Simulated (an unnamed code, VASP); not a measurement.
# PtS2: VASP beside the unnamed code, part 2 of 2

Wanted: the spread between two codes on one cell, functional and k mesh. The cell is taken from a series of runs on this material, whose earlier steps may have relaxed, scaled, displaced or heated it; both programs get it as it stands.

VASP 6.6.1 and the unnamed code.

So far: Starting point; VASP: zone-centre phonons, PBE, pair 1.

## (3) the unnamed code: zone-centre phonons, PBE, pair 1

Level of this step: the unnamed code beside VASP: Kohn-Sham DFT, plane waves, PBE (unnamed code).

The unnamed code runs on its PAW soft_1 files.

The same cell, functional, mesh and smearing now go to the unnamed code, which takes its cutoff from its data sets.

The input, input.yaml:

```yaml
crystal:
  lattice:
    - [3.4155340935, 0.0, 0.0]
    - [-1.7077670467, 3.0183054005, 0.0]
    - [0.0, 0.0, 30.0]
  atoms:
    - { symbol: Pt, position: [0.3434906627, 0.6869813253, 0.3333333333] }
    - { symbol: S, position: [0.661588002, 0.323176004, 0.3803208009] }
    - { symbol: S, position: [0.661588002, 0.323176004, 0.2863458657] }
  periodic: [true, true, false]
kpoints:
  mp_grid: { grid: [15, 15, 1] }
hamiltonian:
  xc: pbe
  pseudopotentials: { kind: paw, paw: { folder: soft_1 } }
scf:
  occupations: { method: methfessel_paxton, width: 0.2 }
output:
  eigenvalues: true
phonons:
  method: dfpt
```

Run with:

```sh
$ dft run input.yaml --threads 4 --pin off --max-ram 16384MiB --backend cpu --events-out ev --progress --plain --runs-dir out
```

Numbers of over 12 decimals in the logs are rounded to 6 here.

The log of the run:

```text
zone centre: on kpoints.mp_grid the ground state, and the responses unless they are solved on pairs of k-points, stand on 64 of the mesh's 225 k-points, reduced under 2 symmetry operations, with k and −k counted as one. Each operation leaves every solved displacement unchanged or reverses it
Engine: dft, aarch64-unknown-linux-gnu
Pseudopotentials: kind: paw
Pseudopotential: Pt, paw, valence charge 18, recommended cutoff 420 eV (normal), soft_1/Pt.paw
Pseudopotential: S, paw, valence charge 6, recommended cutoff 420 eV (normal), soft_1/S.paw
Functional definition: PBE
  parameter kappa = 0.804
  parameter beta = 0.066725
  exchange = pbe_x(kappa = kappa, mu = beta*pi^2/3)
  correlation = pbe_c(beta = beta)
Crystal: 3 atoms, lattice volume = 309.274 Å³
Basis set: ecut = 420 eV, 6019 PW (Γ), exchange–correlation on 48×48×432 points (8 copies of the dense FFT grid, shifted against one another)
Bands: 19, of which v1, the nominal top of the filled ones, is band 15 counted from 1 (14 counted from 0)
Symmetry: 4 space group operations
k-points: 64 of 225 (irreducible under 2 space group operations, time reversal used)
Non-local potential: Pt, projectors of the file, l = 0: 3, l = 1: 2, l = 2: 2, l = 3: 1
Non-local potential: S, projectors of the file, l = 0: 2, l = 1: 2, l = 2: 1
PAW form: soft (Blöchl's): semilocal exchange-correlation on the pseudo side does not see the compensation charge
PAW one-centre angular grid: Pt, 590 points (default); XC on 64 Gauss nodes
PAW one-centre angular grid: S, 110 points (default); XC on 64 Gauss nodes
Initial density: superposition of atomic densities (neutral atoms: chi_scale 0, normalization atom)
Initial wavefunctions: pseudopotential atomic-orbital guess
Functional: x = pbe(κ = 0.804, μ = 0.219515), c = pbe(β = 0.066725)
SCF iter   1: F=—  HF=-14329.193768 eV  |F-HF|=—  |Δ(HF+E_count)|=         —  Δρ=3.90e-2  dr2=6.32e0  ethr=3.10e-3  ⟨swp⟩=15.5  Hψ=11797  notcnv=0
preconditioner: auto → LDOS  [metal: Δε(μ)=0.047 eV  Ē_g=8.606 eV  σ=0.200 eV  W_gap=0.20  n_scr=16 (ndim 8)  ℏωp=9.9 eV  f_vac=0.776  D(μ)=2.76/eV (n_scr^D=12)  β→1.0]
SCF iter   2: F=—  HF=-14328.340993 eV  |F-HF|=—  |Δ(HF+E_count)|=   8.53e-1  S|Δr|=    0.00e0  Δρ=1.37e-2  dr2=6.66e-1  ethr=3.10e-3  ⟨swp⟩=3.7  Hψ=3522  notcnv=0
SCF iter   3: F=—  HF=-14328.219429 eV  |F-HF|=—  |Δ(HF+E_count)|=   1.22e-1  S|Δr|=    0.00e0  Δρ=8.08e-3  dr2=2.58e-1  ethr=2.22e-3  ⟨swp⟩=3.3  Hψ=3330  notcnv=0
SCF iter   4: F=—  HF=-14328.149684 eV  |F-HF|=—  |Δ(HF+E_count)|=   6.97e-2  S|Δr|=    0.00e0  Δρ=1.22e-3  dr2=1.13e-2  ethr=8.61e-4  ⟨swp⟩=3.5  Hψ=3290  notcnv=0
SCF iter   5: F=—  HF=-14328.148049 eV  |F-HF|=—  |Δ(HF+E_count)|=   1.64e-3  S|Δr|=    0.00e0  Δρ=3.44e-4  dr2=1.60e-4  ethr=3.77e-5  ⟨swp⟩=3.4  Hψ=2828  notcnv=0
SCF iter   6: F=—  HF=-14328.148211 eV  |F-HF|=—  |Δ(HF+E_count)|=   1.62e-4  S|Δr|=    0.00e0  Δρ=4.27e-5  dr2=6.79e-6  ethr=5.35e-7  ⟨swp⟩=3.7  Hψ=2924  notcnv=0
SCF iter   7: F=—  HF=-14328.148217 eV  |F-HF|=—  |Δ(HF+E_count)|=   5.92e-6  S|Δr|=    0.00e0  Δρ=1.42e-5  dr2=7.91e-7  ethr=2.26e-8  ⟨swp⟩=3.7  Hψ=2929  notcnv=0
SCF iter   8: F=—  HF=-14328.148321 eV  |F-HF|=—  |Δ(HF+E_count)|=   1.05e-4  S|Δr|=    0.00e0  Δρ=3.98e-6  dr2=5.63e-8  ethr=2.64e-9  ⟨swp⟩=3.2  Hψ=2592  notcnv=0
SCF iter   9: F=—  HF=-14328.148321 eV  |F-HF|=—  |Δ(HF+E_count)|=   7.77e-8  S|Δr|=    0.00e0  Δρ=8.91e-7  dr2=1.92e-9  ethr=1.88e-10  ⟨swp⟩=3.8  Hψ=3058  notcnv=0
SCF iter  10: F=—  HF=-14328.148321 eV  |F-HF|=—  |Δ(HF+E_count)|=   3.41e-8  S|Δr|=    0.00e0  Δρ=2.91e-7  dr2=3.10e-10  ethr=6.41e-12  ⟨swp⟩=3.5  Hψ=3010  notcnv=0
SCF iter  11: F=—  HF=-14328.148321 eV  |F-HF|=—  |Δ(HF+E_count)|=   2.74e-9  S|Δr|=    0.00e0  Δρ=8.23e-8  dr2=1.77e-11  ethr=1.03e-12  ⟨swp⟩=3.4  Hψ=2851  notcnv=0
SCF iter  12: F=-14328.148321 eV  HF=-14328.148321 eV  |F-HF|=1.02e-10  |Δ(HF+E_count)|=   1.67e-9  S|Δr|=    0.00e0  Δρ=1.48e-8  dr2=7.18e-13  ethr=1.00e-12  ⟨swp⟩=16.9  Hψ=10597  notcnv=0
SCF 1 converged in 12 iterations: F = -14328.148321 eV  dr2 = 7.18e-13
  greatest PAW one-centre occupation: 1.000 electrons in one spin orbital (limit 2), on the Pt atom at site 0 (counted from 0), in its partial waves of l = 0
DFPT response loops at Γ: preconditioner auto → none (partly filled bands, converged f_vac=0.778); β = 0.50; Broyden in place of MSR1
SCF converged after 12 iterations
Stability not checked: this state was not tested for a lower state beside it, because cold or Methfessel-Paxton smearing, or corrected tetrahedra, fill the levels in a way that the test cannot read (fill_not_monotonic; see scf.lower_state_search)
Free energy (F): -14328.148321 eV
Harris-Foulkes:  -14328.148321 eV  (|F-HF|=1.02e-10)
Internal energy: -14328.149201 eV  (E = F + TS)
E sigma→0 (E₀):  -14328.148541 eV
Entropy (-TS):   0.000880 eV (0.293 meV/atom)
Fermi energy:    -5.215539 eV
--- Per-component energies (eV) ---
  E_band       = -798.508931
  E_kinetic    = 803.678123
  E_local      = -52393.182265  (includes V_loc(G=0)·N_el)
  E_nonlocal   = 273.082567
  E_hartree    = 25643.944236
  E_xc         = -407.487417
  E_vxc        = -433.297222  (∫ρ·V_xc dr)
  E_paw        = -10700.702132  (= ΣΔE_a)
  E_vpaw       = -336.679820  (= ΣTr[D̂ρ^β])
  E_aug_tail   = 0.001113  (compensation charges beyond the density's cutoff)
  E_ewald      = 22452.516574
  E_smearing   = 0.000880  (= −TS)
  E_closure    = 0.000000  (closes the sum)
  Σ components = -14328.148321   (vs F -14328.148321, Δ=0.00e0)
--- Band table (eV; the first three rows and the last of 64) ---
  k-point 0: bands = [... 11 lower, -7.6296, -6.9258, -5.1198, -4.7543, -4.5334, -4.2568, -1.9629, -0.4183]
  k-point 1: bands = [... 11 lower, -7.7050, -6.8733, -5.0505, -4.9044, -4.6846, -4.3614, -1.7227, -0.3478]
  k-point 2: bands = [... 11 lower, -7.9296, -6.7850, -5.2309, -4.9884, -4.8650, -4.6485, -1.1552, -0.1468]
  k-point 63: bands = [... 11 lower, -8.7356, -7.8988, -7.0611, -5.9310, -4.7400, -3.9438, -0.4660, 1.4002]
--- Phonons (Γ-DFPT): 6 representative perturbations + reference, on 64 of 225 k-points (Σ response iterations 34) ---
  k mesh reduced under 2 symmetry operations, with k and −k counted as one. Each operation leaves every solved displacement unchanged or reverses it
  ASR residual: 2.385e-5 → 0.000e0 eV/Å²; symmetrization residual: 6.628e-6 eV/Å²
  ASR residual per site (eV/Å²): 1.63e-5 2.38e-5 2.38e-5
  Γ frequencies (cm⁻¹): 0.00 0.00 0.00 31.93 44.97 120.97 153.30 183.02 311.17
  non-analytic LO–TO correction: not included (Born effective charges unavailable; polar crystals: no LO–TO splitting at Γ)
```

Run time: 96 s. Hardware: 4 threads of Arm Neoverse V1, shared host; peak memory 1.5 GiB.

## (4) Differences

Known differences besides the potentials themselves: the unnamed code cuts the interaction across the vacuum, VASP repeats the sheet without a dipole correction; the data sets hold 30 valence electrons in the unnamed code (on its PAW soft_1 files) and 22 in VASP; the cutoff is 420 eV in the unnamed code and 500 eV in VASP. Total energies have different zeros and are not compared.

Both answers:

| quantity | unnamed code | VASP | difference |
| --- | --- | --- | --- |
| optical mode 1 (cm⁻¹) | 31.9 | 34.6 | -2.6 |
| optical mode 2 (cm⁻¹) | 45.0 | 39.0 | +5.9 |
| optical mode 3 (cm⁻¹) | 121.0 | 121.6 | -0.52 % |
| optical mode 4 (cm⁻¹) | 153.3 | 151.8 | +1.01 % |
| optical mode 5 (cm⁻¹) | 183.0 | 183.7 | -0.35 % |
| optical mode 6 (cm⁻¹) | 311.2 | 309.9 | +0.41 % |

Modes are paired by rising frequency, not by their patterns, so a pair may set unlike modes beside each other; they are those without the splitting of longitudinal modes. Where the cell holds vacuum, a pressure given here is an average over it and none of the material.

## (5) the unnamed code: zone-centre phonons, PBE, pair 2

Second derivatives magnify differences that forces hide, and they need a tight electronic threshold.

The cell is taken from a series of runs on this material, whose earlier steps may have relaxed, scaled, displaced or heated it; both programs get it as it stands.

input.yaml, the sections that differ from step 3:

```yaml
crystal:
  lattice:
    - [3.485238871, 0.0, 0.0]
    - [-1.7426194355, 2.9579392925, 0.0]
    - [0.0, 0.0, 30.0]
  atoms:
    - { symbol: Pt, position: [0.3208297811, 0.6416595622, 0.3333333333] }
    - { symbol: S, position: [0.6729184428, 0.3458368856, 0.3803101562] }
    - { symbol: S, position: [0.6729184428, 0.3458368856, 0.2863565104] }
  periodic: [true, true, false]
# kpoints, hamiltonian, scf, output, phonons: as in step 3
```

The log of the run:

```text
[...]
Crystal: 3 atoms, lattice volume = 309.274 Å³
Basis set: ecut = 420 eV, 6025 PW (Γ), exchange–correlation on 48×48×432 points (8 copies of the dense FFT grid, shifted against one another)
Bands: 19, of which v1, the nominal top of the filled ones, is band 15 counted from 1 (14 counted from 0)
Symmetry: 4 space group operations
k-points: 64 of 225 (irreducible under 2 space group operations, time reversal used)
[...]
k-point 2: bands = [... 11 lower, -7.8092, -6.7596, -5.5283, -5.0735, -4.8818, -4.2794, -1.0663, -0.1108]
  k-point 63: bands = [... 11 lower, -8.8332, -7.7310, -7.5506, -5.8716, -5.0181, -3.6672, -0.3512, 1.5778]
[...]
ASR residual: 2.071e-5 → 0.000e0 eV/Å²; symmetrization residual: 9.032e-6 eV/Å²
  ASR residual per site (eV/Å²): 2.07e-5 1.74e-5 1.74e-5
  Γ frequencies (cm⁻¹): -67.20 0.00 0.00 0.00 100.13 112.49 157.09 160.72 310.91
[...]
[key lines of the parts left out:]
SCF converged after 12 iterations
Free energy (F): -14328.147960 eV
Fermi energy:    -5.236385 eV
```

Elapsed: 98 s, on 4 threads of Arm Neoverse V1, shared host; peak memory 1.5 GiB.

## (6) VASP: zone-centre phonons, PBE, pair 2

The same cell, functional, mesh and smearing now go to VASP, with its own data sets.

The input, INCAR:

```
SYSTEM = PtS2
PREC = Accurate
ENCUT = 500
EDIFF = 1E-08
NELM = 120
ISMEAR = 1
SIGMA = 0.2
LREAL = .FALSE.
ALGO = Normal
GGA = PE
NBANDS = 17
LASPH = .TRUE.
LORBIT = 11
LWAVE = .FALSE.
LCHARG = .FALSE.
ISIF = 2
IBRION = 8
GGA_COMPAT = .FALSE.
NELMDL = -8
KPAR = 2
```

The input, POSCAR:

```
PtS2
1.0
    3.4852388710      0.0000000000      0.0000000000
   -1.7426194355      2.9579392925      0.0000000000
    0.0000000000      0.0000000000     30.0000000000
Pt S
1 2
Direct
    0.3208297811      0.6416595622      0.3333333333
    0.6729184428      0.3458368856      0.3803101562
    0.6729184428      0.3458368856      0.2863565104
```

The input, KPOINTS:

```
Automatic mesh
0
Gamma
15 15 1
0 0 0
```

PAW data sets: Pt and S (PBE family, release 64).

Run with:

```sh
$ mpirun -np 2 vasp_std
```

The log of the run:

```text
[... set-up lines as in an earlier step ...]
 entering main loop
       N       E                     dE             d eps       ncg     rms          rms(c)
DAV:   1     0.172461361543E+03    0.17246E+03   -0.69286E+03  2176   0.889E+02
DAV:   2     0.502130201473E+01   -0.16744E+03   -0.15793E+03  3602   0.164E+02
DAV:   3    -0.143483170717E+02   -0.19370E+02   -0.19132E+02  2759   0.703E+01
DAV:   4    -0.147368264220E+02   -0.38851E+00   -0.38531E+00  3058   0.117E+01
[...]
DAV:  28    -0.136596374948E+02   -0.19153E-07   -0.24438E-10  2289   0.632E-05    0.540E-05
DAV:  29    -0.136596375196E+02   -0.24760E-07    0.13376E-10  2291   0.380E-05    0.148E-05
DAV:  30    -0.136596375282E+02   -0.86197E-08    0.19921E-10  2254   0.231E-05
   1 F= -.13659638E+02 E0= -.13659010E+02  d E =-.188273E-02
 Linear response reoptimize wavefunctions to high precision
DAV:   1    -0.136596375340E+02   -0.58460E-08    0.22044E-10  2217   0.166E-05
DAV:   2    -0.136596375340E+02    0.72760E-11    0.24322E-10  2075   0.410E-06
 Linear response DOF=           6
 Linear response progress:
[...]
RMM:  14    -0.954424628470E-01    0.93031E-08    0.13544E-07  4222   0.107E-04    0.948E-06
RMM:  15    -0.954424360312E-01    0.26816E-07   -0.14489E-07  4197   0.967E-05    0.525E-06
RMM:  16    -0.954424302908E-01    0.57404E-08   -0.30946E-08  4280   0.884E-05    0.312E-06
 first order change of Fermi-energy  -0.40077E+00
 force on displaced ion       2 direction 2 :   0.000  -1.099   0.794
 Linear response progress:
  Degree of freedom:   6/  6
       N       E                     dE             d eps       ncg     rms          rms(c)
RMM:   1    -0.146354624014E+00   -0.14635E+00    0.29145E-03  4994   0.198E+00
RMM:   2    -0.144538053707E+00    0.18166E-02   -0.25960E-03  3606   0.324E-01    0.315E-01
RMM:   3    -0.144840020776E+00   -0.30197E-03   -0.13768E-03  3906   0.161E-01    0.223E-01
RMM:   4    -0.144519814447E+00    0.32021E-03   -0.17460E-03  4002   0.169E-01    0.180E-01
[...]
RMM:  18    -0.144022995548E+00   -0.21947E-07   -0.84116E-08  4175   0.675E-05    0.170E-06
RMM:  19    -0.144023009997E+00   -0.14449E-07   -0.82725E-08  4111   0.620E-05    0.120E-06
RMM:  20    -0.144023011611E+00   -0.16142E-08   -0.89946E-08  4054   0.581E-05    0.770E-07
 first order change of Fermi-energy  -0.79456E+00
 force on displaced ion       2 direction 3 :   0.000   0.845  -6.172
 Linear response finished
```

From OUTCAR (step 6):

```text
  Total        0.5312493      0.4432437     -0.1475385      0.0000000      0.0000000      0.0000000
  in kB        2.7521106      2.2962019     -0.7643160      0.0000000      0.0000000      0.0000000
  external PRESSURE =       1.4279989 kB  Pullay stress =       0.0000000 kB

 POSITION                                       TOTAL-FORCE (eV/Angst)
 -----------------------------------------------------------------------------------
      0.00000      1.89799     10.00000        -0.000000     -0.011124      0.000000
      1.74262      1.02296     11.40930         0.000000      0.005562     -0.042631
      1.74262      1.02296      8.59070         0.000000      0.005562      0.042631
 -----------------------------------------------------------------------------------
    total drift:                                0.000000     -0.000024      0.000047

[... 1 part as in an earlier step ...]

[... 1 further part left out ...]
```

## (7) Side by side

What differs besides the data sets and the points named for the pairs above, as far as they apply: the data sets hold 30 valence electrons in the unnamed code (on its PAW soft_1 files) and 22 in VASP. Total energies have different zeros and are not compared.

Both answers:

| quantity | unnamed code | VASP | difference |
| --- | --- | --- | --- |
| optical mode 1 (imaginary, printed as negative) (cm⁻¹) | -67.2 | -55.3 | -11.9 |
| optical mode 2 (cm⁻¹) | 100.1 | 97.4 | +2.80 % |
| optical mode 3 (cm⁻¹) | 112.5 | 111.6 | +0.80 % |
| optical mode 4 (cm⁻¹) | 157.1 | 160.5 | -2.12 % |
| optical mode 5 (cm⁻¹) | 160.7 | 162.4 | -1.01 % |
| optical mode 6 (cm⁻¹) | 310.9 | 309.5 | +0.45 % |

Modes are paired by rising frequency, not by their patterns, so a pair may set unlike modes beside each other; they are those without the splitting of longitudinal modes. Where the cell holds vacuum, a pressure given here is an average over it and none of the material.

## (8) Summary of results

```
r.m.s. difference of the optical zone-centre modes, each program's sorted by frequency (zone-centre phonons, PBE, pair 1) : 2.8 cm⁻¹
difference in optical mode 4 (zone-centre phonons, PBE, pair 1)                                                           : +1.0 %
r.m.s. difference of the optical zone-centre modes, each program's sorted by frequency (zone-centre phonons, PBE, pair 2) : 5.3 cm⁻¹
difference in optical mode 2 (zone-centre phonons, PBE, pair 2)                                                           : +2.8 %
```

**Reading.** The r.m.s. difference of the optical zone-centre modes, each program's sorted by frequency is 2.8 cm⁻¹ (zone-centre phonons, PBE, pair 1). The data sets hold unlike numbers of valence electrons (30 in the unnamed code and 22 in VASP), so part of the differences may come from the potentials. Among the rows given in per cent, the largest difference of the zone-centre phonons, PBE, pair 1 pair is in optical mode 4, +1.0 %. Among the rows given in per cent, the largest difference of the zone-centre phonons, PBE, pair 2 pair is in optical mode 2, +2.8 %. What causes the difference of the zone-centre phonons, PBE, pair 2 pair stays open here. How closely two codes agree says nothing of how well the functional describes the real material.

[Lines on the potential files, build, host, timing and source positions are cut from VASP's logs without a mark.]

[Logs are printed without paths, hosts, clocks, repeated set-up lines and the standing remarks that a program may print on its own settings, such as how far it seeks lower states.]

[Hosts, paths, dates, database ids (printed as entryN), source tags and the programs' standing remarks are cut or masked in the printed files.]

[VASP runs that did not converge can be left out without a line of their own.]
